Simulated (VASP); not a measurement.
# YNiC2 with rev-vdW-DF2 + U: from relaxation to properties, part 6 of 11

What structure and properties does rev-vdW-DF2 + U give YNiC2, and how near are they to the measured ones? The start is a computed cell from the Materials Project.

VASP 6.6.1, plane waves and PAW; the level of theory is named at each step.

Still holding for the runs below: This run allows spin, but its moments start at zero, where symmetry between the spins tends to hold them, although Ni can carry a moment. Its electron count is odd, so without a moment it is a metal by construction. A U on the itinerant d states of such a compound is hard to justify; it moves the bands at the Fermi level.

So far. Step 6 (The orders side by side): All patterns lost their moments. Runs that ended non-magnetic differ by up to 1.4 meV an atom among themselves, which is the error from the unlike meshes of the cells. The session goes on with moments started at or near zero. Step 7 (Full relaxation (rev-vdW-DF2 + U)): It ends with a largest force of 0.005 eV/Å and a pressure of 0.06 GPa. The relaxed cell has a, b, c = 3.545, 4.470, 5.954 Å (conventional setting).

### Step 8. Second relaxation

Level of this step: rev-vdW-DF2, DFT+U (Ni d 5 eV), zero-moment start; plane waves and PAW (Y_sv, Ni, C) (VASP).

A relaxation keeps the plane waves of the cell it began with, so it is repeated from the new cell, on a basis made for it. The mesh changes with the cell too.

INCAR reads:

```
SYSTEM = YNiC2
PREC = Accurate
ENCUT = 520
EDIFF = 1E-06
NELM = 100
ISMEAR = 0
SIGMA = 0.05
LREAL = .FALSE.
ALGO = Normal
GGA = MK
AGGAC = 0
LUSE_VDW = .TRUE.
PARAM1 = 0.1234
PARAM2 = 0.711357
ZAB_VDW = -1.8867
LASPH = .TRUE.
NBANDS = 22
ISPIN = 2
MAGMOM = 0 0 -0 -0
LDAU = .TRUE.
LDAUTYPE = 2
LDAUL = -1 2 -1
LDAUU = 0 5 0
LDAUJ = 0 0 0
LDAUPRINT = 1
LMAXMIX = 4
LORBIT = 11
LWAVE = .FALSE.
LCHARG = .FALSE.
KPAR = 8
IBRION = 2
NSW = 60
ISIF = 3
EDIFFG = -0.01
```

POSCAR reads:

```
YNiC2
1.0
    3.5450203805      0.0000000000      0.0000000000
    0.0000000000      2.2349354913      2.9770031447
    0.0000000000     -2.2349354913      2.9770031447
Y Ni C
1 1 2
Direct
    0.0000000000      0.0029092732      0.0029092732
    0.5000000000      0.6115651272      0.6115651272
    0.5000000000      0.4575730890      0.1509525106
    0.5000000000      0.1509525106      0.4575730890
```

KPOINTS reads:

```
Automatic mesh
0
Gamma
8 8 8
0 0 0
```

The projector-augmented-wave data sets are Y_sv, Ni and C (PBE family, release 64).

The run is started by

```console
mpirun -np 8 vasp_std
```

The log of the run:

```text
[... set-up lines as in an earlier step ...]
 entering main loop
       N       E                     dE             d eps       ncg     rms          rms(c)
DAV:   1     0.182724439236E+03    0.18272E+03   -0.14184E+04  9240   0.147E+03
DAV:   2    -0.114185596862E+02   -0.19414E+03   -0.18298E+03  9938   0.336E+02
DAV:   3    -0.268297929726E+02   -0.15411E+02   -0.15049E+02 11386   0.932E+01
DAV:   4    -0.274085264925E+02   -0.57873E+00   -0.57694E+00 12602   0.160E+01
DAV:   5    -0.274237269110E+02   -0.15200E-01   -0.15193E-01 11936   0.253E+00    0.349E+01
DAV:   6    -0.267779485153E+02    0.64578E+00   -0.69680E+01 13422   0.102E+02    0.276E+01
DAV:   7    -0.229069389052E+02    0.38710E+01   -0.24185E+01 11176   0.916E+01    0.220E+01
DAV:   8    -0.228001023978E+02    0.10684E+00   -0.26062E+00 13556   0.153E+01    0.131E+01
DAV:   9    -0.227981514977E+02    0.19509E-02   -0.16773E-01 12952   0.332E+00    0.108E+00
DAV:  10    -0.227944116266E+02    0.37399E-02   -0.39794E-02 13710   0.265E+00    0.689E-01
DAV:  11    -0.227940449804E+02    0.36665E-03   -0.66868E-03 12658   0.113E+00    0.271E-01
DAV:  12    -0.227942178515E+02   -0.17287E-03   -0.70931E-04 12080   0.372E-01    0.851E-02
DAV:  13    -0.227941965405E+02    0.21311E-04   -0.18680E-04 12982   0.179E-01    0.236E-02
DAV:  14    -0.227942010837E+02   -0.45432E-05   -0.23293E-05 14460   0.503E-02    0.157E-02
DAV:  15    -0.227942027388E+02   -0.16551E-05   -0.56758E-06 10476   0.328E-02    0.109E-02
DAV:  16    -0.227942028047E+02   -0.65862E-07   -0.17142E-06  5888   0.169E-02
   1 F= -.22794203E+02 E0= -.22793113E+02  d E =-.227942E+02  mag=    -0.0000
 curvature:   0.00 expect dE= 0.000E+00 dE for cont linesearch  0.000E+00
 trial: gam= 0.00000 g(F)=  0.109E-03 g(S)=  0.170E-03 ort = 0.000E+00 (trialstep = 0.100E+01)
 search vector abs. value=  0.278E-03
 bond charge predicted
       N       E                     dE             d eps       ncg     rms          rms(c)
DAV:   1    -0.227948477328E+02   -0.64499E-03   -0.35735E-02  9588   0.146E+00    0.245E-01
DAV:   2    -0.227953951214E+02   -0.54739E-03   -0.12813E-02 12068   0.166E+00    0.290E-01
DAV:   3    -0.227943953819E+02    0.99974E-03   -0.62466E-03 10944   0.122E+00    0.710E-02
DAV:   4    -0.227943384011E+02    0.56981E-04   -0.25643E-04 14246   0.154E-01    0.270E-02
DAV:   5    -0.227943368922E+02    0.15089E-05   -0.16947E-05 14940   0.335E-02    0.167E-02
DAV:   6    -0.227943370754E+02   -0.18328E-06   -0.20010E-06  9254   0.113E-02
   2 F= -.22794337E+02 E0= -.22793291E+02  d E =-.134271E-03  mag=     0.0000
[...]
3 F= -.22794337E+02 E0= -.22793291E+02  d E =-.134365E-03  mag=     0.0000
[...]
4 F= -.22794259E+02 E0= -.22793265E+02  d E =0.781452E-04  mag=     0.0000
 trial-energy change:    0.000078  1 .order    0.000077   -0.000170    0.000323
 step:   0.3177(harm=  0.3177)  dis= 0.00041  next Energy=   -22.794366 (dE=-0.292E-04)
 bond charge predicted
       N       E                     dE             d eps       ncg     rms          rms(c)
DAV:   1    -0.227945662317E+02   -0.30699E-03   -0.11256E-02  9276   0.769E-01    0.135E-01
DAV:   2    -0.227945471671E+02    0.19065E-04   -0.20921E-03 11772   0.626E-01    0.117E-01
DAV:   3    -0.227944046147E+02    0.14255E-03   -0.12816E-03 11108   0.555E-01    0.572E-02
DAV:   4    -0.227943683323E+02    0.36282E-04   -0.11637E-04 13096   0.138E-01    0.147E-02
DAV:   5    -0.227943658701E+02    0.24622E-05   -0.10969E-05 14110   0.315E-02    0.468E-03
DAV:   6    -0.227943657689E+02    0.10113E-06   -0.10612E-06  5398   0.134E-02
   5 F= -.22794366E+02 E0= -.22793338E+02  d E =-.285991E-04  mag=    -0.0000
 curvature:  -0.26 expect dE=-0.612E-05 dE for cont linesearch -0.352E-07
 trial: gam= 0.11819 g(F)=  0.806E-05 g(S)=  0.154E-04 ort =-0.639E-05 (trialstep = 0.802E+00)
 search vector abs. value=  0.262E-04
 reached required accuracy - stopping structural energy minimisation
```

Wall time 3.8 min (8 MPI ranks of AMD EPYC 7R43, shared host); peak memory 3.8 GiB.

OUTCAR, selected parts (step 8):

```text
   k-points           NKPTS =    105   k-points in BZ     NKDIM =    105   number of bands    NBANDS=     22

   ENCUT  =  520.0 eV  38.22 Ry    6.18 a.u.   6.59  6.92  6.92*2*pi/ulx,y,z

   NELECT =      29.0000    total number of electrons

atom =   2  type =  2  l = 2

 onsite density matrix

spin component  1

  0.8866  0.0000  0.0000  0.0000  0.0000
  0.0000  0.7553  0.0000  0.0000  0.0000
  0.0000  0.0000  0.9026  0.0000  0.0176
  0.0000  0.0000  0.0000  0.9371  0.0000
  0.0000  0.0000  0.0176  0.0000  0.8950

spin component  2

 occupancies and eigenvectors

  o =  0.7553  v =  0.0000  1.0000  0.0000  0.0000  0.0000  0.0000  0.0000  0.0000  0.0000  0.0000      0.0000  0.0000  0.0000  0.0000  0.0000  0.0000  0.0000  0.0000  0.0000  0.0000
  o =  0.7553  v =  0.0000  0.0000  0.0000  0.0000  0.0000  0.0000  1.0000  0.0000  0.0000  0.0000      0.0000  0.0000  0.0000  0.0000  0.0000  0.0000  0.0000  0.0000  0.0000  0.0000
  o =  0.8807  v =  0.0000  0.0000 -0.6273  0.0000  0.7787  0.0000  0.0000  0.0000  0.0000  0.0000      0.0000  0.0000  0.0000  0.0000  0.0000  0.0000  0.0000  0.0000  0.0000  0.0000
  o =  0.8807  v =  0.0000  0.0000  0.0000  0.0000  0.0000  0.0000  0.0000 -0.6273  0.0000  0.7787      0.0000  0.0000  0.0000  0.0000  0.0000  0.0000  0.0000  0.0000  0.0000  0.0000
  o =  0.8866  v =  1.0000  0.0000  0.0000  0.0000  0.0000  0.0000  0.0000  0.0000  0.0000  0.0000      0.0000  0.0000  0.0000  0.0000  0.0000  0.0000  0.0000  0.0000  0.0000  0.0000
  o =  0.8866  v =  0.0000  0.0000  0.0000  0.0000  0.0000  1.0000  0.0000  0.0000  0.0000  0.0000      0.0000  0.0000  0.0000  0.0000  0.0000  0.0000  0.0000  0.0000  0.0000  0.0000
  o =  0.9168  v =  0.0000  0.0000  0.7787  0.0000  0.6273  0.0000  0.0000  0.0000  0.0000  0.0000      0.0000  0.0000  0.0000  0.0000  0.0000  0.0000  0.0000  0.0000  0.0000  0.0000
  o =  0.9168  v =  0.0000  0.0000  0.0000  0.0000  0.0000  0.0000  0.0000 -0.7787  0.0000 -0.6273      0.0000  0.0000  0.0000  0.0000  0.0000  0.0000  0.0000  0.0000  0.0000  0.0000
  o =  0.9371  v =  0.0000  0.0000  0.0000 -1.0000  0.0000  0.0000  0.0000  0.0000  0.0000  0.0000      0.0000  0.0000  0.0000  0.0000  0.0000  0.0000  0.0000  0.0000  0.0000  0.0000
  o =  0.9371  v =  0.0000  0.0000  0.0000  0.0000  0.0000  0.0000  0.0000  0.0000 -1.0000  0.0000      0.0000  0.0000  0.0000  0.0000  0.0000  0.0000  0.0000  0.0000  0.0000  0.0000

 E-fermi :   6.8259

 spin component 1
 k-point     1 :       0.0000    0.0000    0.0000
  band No.  band energies     occupation
    ...
     10       2.8649      1.00000
     11       3.5143      1.00000
     12       3.7375      1.00000
     13       4.9238      1.00000
     14       5.2487      1.00000
     15       7.1931      0.00000
     16       7.4315      0.00000
     17       8.8170      0.00000
     18      10.5529      0.00000
     19      10.6186      0.00000
    ...

 k-point     2 :       0.1250    0.0000    0.0000
  band No.  band energies     occupation
    ...
     10       3.3103      1.00000
     11       3.4856      1.00000
     12       3.7660      1.00000
     13       4.7824      1.00000
     14       5.3274      1.00000
     15       7.2094      0.00000
     16       7.5019      0.00000
     17       8.3746      0.00000
     18       9.8772      0.00000
     19      11.0126      0.00000
    ...

Total vdW correction in eV:      3.8952730

  Total        0.0098342      0.0119058     -0.0322811      0.0000000      0.0000000      0.0000000
  in kB        0.3336807      0.4039715     -1.0953189      0.0000000      0.0000000      0.0000000
  external PRESSURE =      -0.1192222 kB  Pullay stress =       0.0000000 kB

 POSITION                                       TOTAL-FORCE (eV/Angst)
 -----------------------------------------------------------------------------------
      0.00000      0.00000      0.01735         0.000000      0.000000     -0.001156
      1.77564      0.00000      3.64319         0.000000      0.000000     -0.008276
      1.77564      0.68494      1.81065         0.000000      0.005132      0.004716
      1.77564     -0.68494      1.81065         0.000000     -0.005132      0.004716
 -----------------------------------------------------------------------------------
    total drift:                                0.000000      0.000000     -0.000245

  FREE ENERGIE OF THE ION-ELECTRON SYSTEM (eV)
  ---------------------------------------------------
  free  energy   TOTEN  =       -22.7943657689 eV

  energy  without entropy=      -22.7923103648  energy(sigma->0) =      -22.79333807

Total vdW correction in eV:      3.8952744

 magnetization (x)
# of ion       s       p       d       f       tot
--------------------------------------------------
    1        0.000  -0.000   0.000  -0.000   0.000
    2       -0.000  -0.000   0.000   0.000  -0.000
    3       -0.000  -0.000   0.000   0.000  -0.000
    4       -0.000  -0.000   0.000   0.000  -0.000
--------------------------------------------------
tot          0.000  -0.000   0.000  -0.000  -0.000

[... 3 parts as in an earlier step ...]

[... 13 further parts left out ...]
```

CONTCAR:

```
YNiC2
   1.00000000000000
     3.5512842916254312    0.0000000000000000    0.0000000000000000
     0.0000000000000000    2.2331535194739058    2.9770357815412090
     0.0000000000000000   -2.2331535194739058    2.9770357815412090
  Y               Ni              C
     1     1     2
Direct
     0.0000000000000000    0.0029138797179558    0.0029138797179558
     0.5000000000000000    0.6118816285234560    0.6118816285234560
     0.5000000000000000    0.4574592388332412    0.1507452529253461
     0.5000000000000000    0.1507452529253461    0.4574592388332412
```

Step by step:

```csv
step,energy less that of the first step (eV),largest force (eV/Å),pressure (GPa),volume (Å³)
1,0.0000,0.0358,0.08,47.17
2,-0.0001,0.0351,-0.04,47.21
3,-0.0001,0.0355,-0.02,47.21
4,-0.0001,0.0814,0.14,47.23
5,-0.0002,0.0083,-0.01,47.22
```

```csv
"conventional cell, symmetrised",before,after,change
a (Å),3.545,3.551,+0.2 %
b (Å),4.470,4.466,-0.1 %
c (Å),5.954,5.954,+0.0 %
volume (Å³/atom),11.79,11.80,+0.1 %
```

Final coordinates:

```
Y Ni C
1.0
     3.55128    0.00000    0.00000
     0.00000    2.23315    2.97704
     0.00000   -2.23315    2.97704
Y Ni C
1 1 2
Direct
  0.00000 0.00291 0.00291
  0.50000 0.61188 0.61188
  0.50000 0.45746 0.15075
  0.50000 0.15075 0.45746
```

Numbers from this step:

| Quantity | Value |
| --- | --- |
| irreducible k-points | 105 |
| free energy (TOTEN) | -22.79 eV |
| energy at zero smearing | -22.79 eV |
| Fermi energy | 6.826 eV |
| pressure | -0.01192 GPa |
| SCF cycles over all ionic steps | 36 |

It ends with a largest force of 0.008 eV/Å and a pressure of -0.01 GPa. The volume moved by only 0.10 %, so the volume is settled.

[end of part 6 of 11]

[Lines on the potential files, build, host, timing and source positions are cut from VASP's logs without a mark.]

[Logs are printed without paths, hosts, clocks, repeated set-up lines and the standing remarks that a program may print on its own settings, such as how far it seeks lower states.]

[Hosts, paths, dates, database ids (printed as entryN), source tags and the programs' standing remarks are cut or masked in the printed files.]

[A measured line is paired with the nearest computed mode of its activity, which favours agreement.]

[In band tables of VASP the shares of atoms and orbitals are scaled to a sum of 1 inside the atoms' spheres.]
